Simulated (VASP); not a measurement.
# Sc3MoSeS (an interface model) in VASP: work function with PBEsol+D3(BJ)

Aim: the work function of Sc3MoSeS (an interface model) with PBEsol+D3(BJ).

Program: VASP 6.6.1. These are calculated values, not measurements. Logs are shortened: lines on timing, memory, paths and dates and some standing lists are left out, and cuts for length are marked.

## 1. The structure

The cell holds a interface, 6 atoms: a = 3.217 Å, b = 3.217 Å, c = 25.108 Å, α = 90.00°, β = 90.00°, γ = 120.00°.

The cell was built by a generator and needn't be a form met in nature.

## 2. Work function, PBEsol+D3(BJ)

The input, INCAR:

```
SYSTEM = Sc3MoSeS
PREC = Accurate
ENCUT = 520
EDIFF = 1E-6
ISMEAR = 1
SIGMA = 0.1
LREAL = .False.
LASPH = .True.
NELM = 60
ALGO = Fast
ISIF = 2
LWAVE = .False.
LCHARG = .True.
LDIPOL = .True.
IDIPOL = 3
DIPOL = 0.5 0.5 0.518
GGA = PS
IVDW = 12
LVHAR = .True.
LVACPOTAV = .True.
KPAR = 2
```

The input, KPOINTS:

```
regular mesh
0
Gamma
  12 12 1
  0 0 0
```

The input, POSCAR:

```
Sc3MoSeS                                
1.0
    1.6087444800      2.7864272000      0.0000000000
   -3.2174889600      0.0000000000      0.0000000000
    0.0000000000      0.0000000000     25.1082626300
  Sc              S               Mo              Se            
     3     1     1     1
Selective dynamics
Direct
     0.3333330000000032    0.6666669999999968    0.2787926900000031   F   F   F
     0.6666669999999968    0.3333330000000032    0.3773169405626099   T   T   T
     0.3333330000000032    0.6666669999999968    0.4769952057484022   T   T   T
     0.3333330000000032    0.6666669999999968    0.5801120460786430   T   T   T
     0.0000000000000000    0.0000000000000000    0.6418460554844857   T   T   T
     0.3333330000000032    0.6666669999999968    0.7093835014857127   T   T   T
```

Potentials or basis: VASP PAW PBE potentials, release 64 (Sc_sv, S, Mo_sv, Se).

Started as:

```
$ cat potpaw_PBE.64/Sc_sv/POTCAR potpaw_PBE.64/S/POTCAR potpaw_PBE.64/Mo_sv/POTCAR potpaw_PBE.64/Se/POTCAR > POTCAR
$ mpirun -np 2 vasp_std > vasp.out
```

OUTCAR:

```text
SYSTEM = Sc3MoSeS
   PREC = Accurate
   ENCUT = 520
   EDIFF = 1E-6
   ISMEAR = 1
   LREAL = .False.
   LASPH = .True.
   NELM = 60
   ISIF = 2
   GGA = PS
   IVDW = 12
 IVDW          = 12

 ion  position               nearest neighbor table
   1  0.333  0.667  0.279-   2 3.09   2 3.09   2 3.09
   2  0.667  0.333  0.377-   1 3.09   1 3.09   1 3.09   3 3.12   3 3.12   3 3.12
   3  0.333  0.667  0.477-   4 2.59   2 3.12   2 3.12   2 3.12
   4  0.333  0.667  0.580-   5 2.42   5 2.42   5 2.42   3 2.59
   5  0.000  0.000  0.642-   4 2.42   4 2.42   4 2.42   6 2.52   6 2.52   6 2.52
   6  0.333  0.667  0.709-   5 2.52   5 2.52   5 2.52

  LATTYP: Found a hexagonal cell.
 ALAT       =     3.2174889810
 C/A-ratio  =     7.8036825544

  Lattice vectors:

 A1 = (   1.6087444800,   2.7864272000,   0.0000000000)
 A2 = (  -3.2174889600,   0.0000000000,   0.0000000000)
 A3 = (   0.0000000000,   0.0000000000,  25.1082626300)

Analysis of symmetry for initial positions (statically):
=====================================================================
 Subroutine PRICEL returns:
 Original cell was already a primitive cell.

 Routine SETGRP: Setting up the symmetry group for a
 hexagonal supercell.

 Subroutine GETGRP returns: Found  6 space group operations
 (whereof  6 operations were pure point group operations)
 out of a pool of 24 trial point group operations.

The static configuration has the point symmetry C_3v.

Analysis of symmetry for dynamics (positions and initial velocities):
=====================================================================
 Subroutine PRICEL returns:
 Original cell was already a primitive cell.

 Routine SETGRP: Setting up the symmetry group for a
 hexagonal supercell.

 Subroutine GETGRP returns: Found  6 space group operations
 (whereof  6 operations were pure point group operations)
 out of a pool of 24 trial point group operations.

The dynamic configuration has the point symmetry C_3v.

Analysis of constrained symmetry for selective dynamics:
=====================================================================
 Subroutine PRICEL returns:
 Original cell was already a primitive cell.

 Routine SETGRP: Setting up the symmetry group for a
 hexagonal supercell.

 Subroutine GETGRP returns: Found  6 space group operations
 (whereof  6 operations were pure point group operations)
 out of a pool of 24 trial point group operations.

The constrained configuration has the point symmetry C_3v.

 Subroutine INISYM returns: Found  6 space group operations
 (whereof  6 operations are pure point group operations),
 and found     1 'primitive' translations

----------------------------------------------------------------------------------------

                                     Primitive cell

  volume of cell :     225.1031

  direct lattice vectors                    reciprocal lattice vectors
     1.608744480  2.786427200  0.000000000     0.000000000  0.358882514  0.000000000
    -3.217488960  0.000000000  0.000000000    -0.310801377  0.179441257  0.000000000
     0.000000000  0.000000000 25.108262630     0.000000000  0.000000000  0.039827527

  length of vectors
     3.217488981  3.217488960 25.108262630     0.358882514  0.358882517  0.039827527

  position of ions in fractional coordinates (direct lattice)
     0.333333000  0.666667000  0.278792690
     0.666667000  0.333333000  0.377316941
     0.333333000  0.666667000  0.476995206
     0.333333000  0.666667000  0.580112046
     0.000000000  0.000000000  0.641846055
     0.333333000  0.666667000  0.709383501

  ion indices of the primitive-cell ions
   primitive index   ion index
                 1           1
                 2           2
                 3           3
                 4           4
                 5           5
                 6           6

----------------------------------------------------------------------------------------

 KPOINTS: regular mesh

Automatic generation of k-mesh.
 Grid dimensions read from file:
 generate k-points for:   12   12    1

 Generating k-lattice:

  Cartesian coordinates                     Fractional coordinates (reciprocal lattice)
     0.000000000  0.029906876  0.000000000     0.083333333  0.000000000  0.000000000
    -0.025900115  0.014953438  0.000000000    -0.000000000  0.083333333  0.000000000
     0.000000000  0.000000000  0.039827527     0.000000000  0.000000000  1.000000000

  Length of vectors
     0.029906876  0.029906876  0.039827527

  Shift w.r.t. Gamma in fractional coordinates (k-lattice)
     0.000000000  0.000000000  0.000000000

 Subroutine IBZKPT returns following result:
 ===========================================

 Found     19 irreducible k-points:

 Following reciprocal coordinates:
            Coordinates               Weight
  0.000000  0.000000  0.000000      1.000000
  0.083333  0.000000  0.000000      6.000000
  0.166667  0.000000  0.000000      6.000000
  0.250000  0.000000  0.000000      6.000000
  0.333333  0.000000  0.000000      6.000000
  0.416667  0.000000  0.000000      6.000000
[... 11 lines left out ...]
  0.333333  0.250000  0.000000     12.000000
  0.333333  0.333333  0.000000      2.000000
   k-points           NKPTS =     19   k-points in BZ     NKDIM =     19   number of bands    NBANDS=     35
   number of dos      NEDOS =    301   number of ions     NIONS =      6
   total plane-waves  NPLWV = 110592
   dimension x,y,z NGX =    24 NGY =   24 NGZ =  192
   dimension x,y,z NGXF=    48 NGYF=   48 NGZF=  384
   ions per type =               3   1   1   1
   NGX,Y,Z   is equivalent  to a cutoff of  12.40, 12.40, 12.71 a.u.
   NGXF,Y,Z  is equivalent  to a cutoff of  24.80, 24.80, 25.43 a.u.
 SYSTEM =  Sc3MoSeS
   PREC   = accura    normal or accurate (medium, high low for compatibility)
   ISTART =      0    job   : 0-new  1-cont  2-samecut
   ICHARG =      2    charge: 1-file 2-atom 10-const
   ISPIN  =      1    spin polarized calculation?
   LNONCOLLINEAR =      F non collinear calculations
   LSORBIT =      F    spin-orbit coupling
   LASPH  =      T    aspherical Exc in radial PAW
   ENCUT  =  520.0 eV  38.22 Ry    6.18 a.u.   5.98  5.98 46.68*2*pi/ulx,y,z
   NELM   =     60;   NELMIN=  2; NELMDL= -5     # of ELM steps
   EDIFF  = 0.1E-05   stopping-criterion for ELM
   LREAL  =      F    real-space projection
   EDIFFG = 0.1E-04   stopping-criterion for IOM
   NSW    =      0    number of steps for IOM
   IBRION =     -1    ionic relax: 0-MD 1-quasi-New 2-CG
   NFREE  =      0    steps in history (QN), initial steepest desc. (CG)
   ISIF   =      2    stress and relaxation
   ISYM   =      2    0-nonsym 1-usesym 2-fastsym
   POTIM  = 0.5000    time-step for ionic-motion
   TEBEG  =    0.0;   TEEND  =   0.0 temperature during run
   PSTRESS=    0.0 pullay stress
   NELECT =      59.0000    total number of electrons
   NUPDOWN=      -1.0000    fix difference up-down
   EMIN   =  10.00;   EMAX   =-10.00  energy-range for DOS
   EFERMI =   0.00;   METHOD = LEGACY
   ISMEAR =     1;   SIGMA  =   0.10  broadening in eV -4-tet -1-fermi 0-gaus
   EFERMI_NEDOS =   21; number of points for ismear=-14 and -15
   IALGO  =     68    algorithm
   IMIX   =      4    mixing-type and parameters
     AMIX     =   0.40;   BMIX     =  1.00
     AMIX_MAG =   1.60;   BMIX_MAG =  1.00
  volume/ion in A,a.u.               =      37.52       253.18
  Fermi-wavevector in a.u.,A,eV,Ry     =   1.047687  1.979842 14.934418  1.097649
  Thomas-Fermi vector in A             =   2.182578
   LORBIT       =      0    0 simple, 1 ext, 2 COOP (PROOUT), +10 PAW based schemes
   GGA     = PS    functional components
   LHFCALC =     F    Hartree Fock is set to
   AEXX    =    0.0000 exact exchange contribution
   IVDW    =    12    specifies the selected vdW correction
   LEPSILON=     F    determine dielectric tensor
   LRPA    =     F    only Hartree local field effects (RPA)
 non-spin polarized calculation
 RMM-DIIS sequential band-by-band and
 Methfessel and Paxton  Order N= 1 SIGMA  =   0.10
  energy-cutoff  :      520.00
  volume of cell :      225.10
 maximum number of plane-waves:      6126
 NGX is ok and might be reduce to    24
   NGX = 11   NGY = 11   NGZ = 93

 dipolmoment           0.000000      0.000000     -0.013366 electrons x Angstroem

 number of electron      58.9999991 magnetization

 dipolmoment           0.000000      0.000000      0.028982 electrons x Angstroem

 Free energy of the ion-electron system (eV)
  ---------------------------------------------------
  ext. energy  EPLUGINS =         0.00000000
  ---------------------------------------------------
  free energy    TOTEN  =       -41.41404075 eV

  energy without entropy =      -41.41645219  energy(sigma->0) =      -41.41484456

 E-fermi :   1.6243     XC(G=0):  -6.4035

 val. band max:        1.5959931685   @ k =   0.1667   0.1667   0.0000
 cond. band min:       1.6247693284   @ k =   0.1667   0.0833   0.0000
 fundamental gap:      0.0287761598
 Fermi energy:         1.6242579523

 k-point     1 :       0.0000    0.0000    0.0000
  band No.  band energies     occupation
      1     -60.3660      2.00000
      2     -47.7185      2.00000
      3     -47.5603      2.00000
      4     -47.1078      2.00000
      5     -34.5819      2.00000
      6     -34.3511      2.00000
[... 27 lines left out ...]
     34       3.2419     -0.00000
     35       3.4393     -0.00000

 k-point     2 :       0.0833    0.0000    0.0000
  band No.  band energies     occupation
      1     -60.3637      2.00000
      2     -47.7152      2.00000
      3     -47.5570      2.00000
      4     -47.1047      2.00000
      5     -34.5772      2.00000
      6     -34.3744      2.00000
[... 27 lines left out ...]
     34       3.3743     -0.00000
     35       3.5266     -0.00000
[... 606 lines left out ...]
     34       2.4917     -0.00000
     35       2.6770     -0.00000

 k-point    19 :       0.3333    0.3333    0.0000
  band No.  band energies     occupation
      1     -60.3286      2.00000
      2     -47.6622      2.00000
      3     -47.5036      2.00000
      4     -47.0555      2.00000
      5     -34.6066      2.00000
      6     -34.5671      2.00000
[... 27 lines left out ...]
     34       2.3563     -0.00000
     35       2.4663     -0.00000

------------------------ aborting loop because EDIFF is reached ----------------------------------------

 Edisp (eV)   -2.08187

 E8    (eV) :    -1.4337

  FORCE on cell =-STRESS in cart. coord.  units (eV):
  Direction    XX          YY          ZZ          XY          YZ          ZX
  --------------------------------------------------------------------------------------
  -------------------------------------------------------------------------------------
  Total      -1.81628    -1.81628    -0.34215     0.00000    -0.00000     0.00000
  in kB     -12.92739   -12.92739    -2.43526     0.00000    -0.00000     0.00000
  external pressure =       -9.43 kB  Pullay stress =        0.00 kB

 VOLUME and BASIS-vectors are now :
 -----------------------------------------------------------------------------
  energy-cutoff  :      520.00
  volume of cell :      225.10
      direct lattice vectors                 reciprocal lattice vectors
     1.608744480  2.786427200  0.000000000     0.000000000  0.358882514  0.000000000
    -3.217488960  0.000000000  0.000000000    -0.310801377  0.179441257  0.000000000
     0.000000000  0.000000000 25.108262630     0.000000000  0.000000000  0.039827527

 POSITION                                       TOTAL-FORCE (eV/Angst)
 -----------------------------------------------------------------------------------
     -1.60875      0.92881      7.00000         0.000000      0.000000      0.021482
      0.00000      1.85762      9.47377         0.000000      0.000000      0.004467
     -1.60875      0.92881     11.97652        -0.000000     -0.000000      0.006852
     -1.60875      0.92881     14.56561        -0.000000      0.000000     -0.012284
      0.00000      0.00000     16.11564        -0.000000      0.000000     -0.000774
     -1.60875      0.92881     17.81139         0.000000      0.000000     -0.019743
 -----------------------------------------------------------------------------------
    total drift:                                0.003137      0.001810      0.000280

  FREE ENERGIE OF THE ION-ELECTRON SYSTEM (eV)
  ---------------------------------------------------
  free  energy   TOTEN  =       -43.4959064294 eV

  energy  without entropy=      -43.4983178675  energy(sigma->0) =      -43.49671024

 vacuum level on the upper side and lower side of the slab         5.685         5.099
```

It took 5.5 min on 2 MPI ranks of Intel Xeon Platinum 8488C (Sapphire Rapids), shared host; peak memory 0.43 GiB.

Results:

```yaml
Free_energy: -43.4959 eV
Largest_force: 0.021 eV/Å
Band_gap_on_the_k_mesh: none (metal or under the smearing width)
Dispersion_energy_per_atom: -0.347 eV
Work_function_of_the_upper_face: 4.06 eV
Work_function_of_the_lower_face: 3.47 eV
```

Forces on the atoms (eV/Å):
```
Sc   0.000  0.000  0.021
Sc   0.000  0.000  0.004
Sc   0.000  0.000  0.007
S    0.000  0.000 -0.012
Mo   0.000  0.000 -0.001
Se   0.000  0.000 -0.020
```

Levels at points of the mesh, in eV from the Fermi level:
| k point | band 28 | band 29 | band 30 | band 31 | band 32 | band 33 |
| --- | --- | --- | --- | --- | --- | --- |
| (0.00, 0.00, 0.00) | -1.76 | 0.03 | 0.94 | 1.15 | 1.47 | 1.53 |
| (0.50, 0.00, 0.00) | -1.12 | -0.39 | -0.14 | 0.42 | 0.62 | 1.44 |

Caveat: the PAW data sets were made with another functional, which shifts forces and pressure a little.
